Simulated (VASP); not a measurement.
The cell holds one Rh (fcc) (211) slab, with vacuum along c, ions free to move until forces fall under 0.03 eV/Å, no reconstruction beyond this cell, dipole correction on.

```
Rh
1.0
    6.63334     0.00000     0.00000
    0.00000     2.70805     0.00000
    0.00000     0.00000    24.49845
Rh
12
Cartesian
  1.13277   2.03104   8.09268
  3.30671   0.67701   8.80247
  5.50756   2.03104   9.44994
  1.09368   0.67701  10.33627
  3.33182   2.03104  11.10655
  5.53839   0.67701  11.84800
  1.09495   2.03104  12.65045
  3.30152   0.67701  13.39190
  5.53966   2.03104  14.16218
  1.12578   0.67701  15.04852
  3.32663   2.03104  15.69598
  5.50058   0.67701  16.40577
```

Calculation: PBE GGA, VASP's PBE PAW potentials (set 64) (plane waves; VASP). Numerical set-up: 400 eV cut-off, 4×10×1 Γ-centred mesh, first-order Methfessel-Paxton smearing of 0.10 eV, potentials Rh_pv.

Slab and bulk use different k-meshes, so the surface energy is good to a few per cent at best.

Task: Predict its surface energy, work function, band gap (on the k-mesh).

Result: 
```json
{
  "surface_energy": "2.31 J/m²",
  "work_function": "4.89 eV",
  "band gap (on the k-mesh)": "none (metal, semimetal or under 0.01 eV)"
}
```

The cell is a thin slab with vacuum, built from Rh (fcc): (211) face.
